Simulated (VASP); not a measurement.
**Ta4Ag4N3 (an interface model): relaxation of the atoms with PBEsol+D3(BJ)**

Crystal: Ta4Ag4N3 (an interface model).

```
Ta N Ag
1.0
     2.90928    0.00000    0.00000
    -1.45464    2.51951    0.00000
     0.00000    0.00000   30.39786
Ta N Ag
4 3 4
Direct
  0.00000 0.00000 0.19738
  0.00000 0.00000 0.29113
  0.00000 0.00000 0.38488
  0.00000 0.00000 0.47862
  0.33333 0.66667 0.24426
  0.33333 0.66667 0.33800
  0.33333 0.66667 0.43175
  0.00000 0.00000 0.58060
  0.66667 0.33333 0.65461
  0.33333 0.66667 0.72862
  0.00000 0.00000 0.80262
```

The cell was built by a generator and needn't be a form met in nature.

| Item | Value |
| --- | --- |
| Program | VASP 6.6.1 |
| Task | relaxation of the atoms |
| Functional | PBEsol |
| Dispersion | D3(BJ) |
| Potentials or basis | VASP PAW PBE potentials, release 64 (Ta_pv, N, Ag) |
| Cutoff | 520 eV |
| k mesh | 13 × 13 × 1 |
| Occupations | methfessel-paxton, width 0.1 eV |
| Spin | no spin polarisation |
| Dipole correction | yes |
| Atoms held fixed (from 0) | [0] |
| Further INCAR settings | ALGO = Normal; EDIFF = 1e-07; IBRION = 2; EDIFFG = -0.02; NSW = 90 |

```json
{
  "Energy gained by relaxing": "25.0 meV/atom",
  "Ionic steps": "39",
  "Band gap on the k mesh": "none (metal or under the smearing width)",
  "Dispersion energy per atom": "-0.447 eV"
}
```

Step by step:
```tsv
step	energy change (eV)	largest force (eV/Å)	pressure (GPa)
1	0.0000	1.3040	-3.87
2	-0.0829	0.7265	-4.68
3	-0.0848	0.7422	-4.79
4	-0.1380	0.5419	-5.28
5	-0.1441	0.6925	-5.46
6	-0.1821	0.5026	-5.61
7	-0.1956	0.4535	-5.71
8	-0.2062	0.2799	-5.71
9	-0.2105	0.3152	-5.68
10	-0.2179	0.3132	-5.66
11	-0.2190	0.3680	-5.64
12	-0.2234	0.4605	-5.67
13	-0.2244	0.5328	-5.69
14	-0.2280	0.5282	-5.66
15	-0.2311	0.5158	-5.60
16	-0.2346	0.4935	-5.56
17	-0.2411	0.4241	-5.43
18	-0.2356	0.6233	-5.12
19	-0.2421	0.3854	-5.35
20	-0.2469	0.3301	-5.29
21	-0.2538	0.2065	-5.09
22	-0.2593	0.2170	-4.95
23	-0.2653	0.3661	-4.56
24	-0.2683	0.3767	-4.35
25	-0.2683	0.3775	-4.33
26	-0.2693	0.3453	-4.31
27	-0.2709	0.2688	-4.26
28	-0.2713	0.2316	-4.16
29	-0.2716	0.1805	-4.20
30	-0.2723	0.1570	-4.20
31	-0.2734	0.0951	-4.16
32	-0.2734	0.0864	-4.16
33	-0.2739	0.0695	-4.13
34	-0.2743	0.1010	-4.09
35	-0.2748	0.0541	-4.05
36	-0.2752	0.0652	-3.97
37	-0.2753	0.0539	-3.95
38	-0.2754	0.0574	-3.94
39	-0.2754	0.0526	-3.94
```

Final structure:
```yaml
crystal:
  lattice:
    - [2.90928, 0.00000, 0.00000]
    - [-1.45464, 2.51951, 0.00000]
    - [0.00000, 0.00000, 30.39786]
  atoms:
    - { symbol: Ta, position: [0.00000, 0.00000, 0.19738] }
    - { symbol: Ta, position: [0.00000, 0.00000, 0.29150] }
    - { symbol: Ta, position: [0.00000, 0.00000, 0.38592] }
    - { symbol: Ta, position: [0.00000, 0.00000, 0.48021] }
    - { symbol: N, position: [0.33333, 0.66667, 0.24511] }
    - { symbol: N, position: [0.33333, 0.66667, 0.33871] }
    - { symbol: N, position: [0.33333, 0.66667, 0.43231] }
    - { symbol: Ag, position: [0.00000, 0.00000, 0.56855] }
    - { symbol: Ag, position: [0.66667, 0.33333, 0.64380] }
    - { symbol: Ag, position: [0.33333, 0.66667, 0.71821] }
    - { symbol: Ag, position: [0.00000, 0.00000, 0.79303] }
```

Levels at points of the mesh, in eV from the Fermi level:
```csv
k point,band 49,band 50,band 51,band 52,band 53,band 54,band 55,band 56
"(0.00, 0.00, 0.00)",-2.12,-1.60,-1.06,-0.20,0.21,0.21,0.33,0.55
```

Wall time 83 min on 4 MPI ranks on Intel(R) Xeon(R) Platinum 8488C (Sapphire Rapids) (shared host), peak memory 0.57 GiB a rank.

Caveat: the PAW data sets were made with another functional, which shifts forces and pressure a little. Spin-orbit coupling is left out, which matters for the levels of Ta.
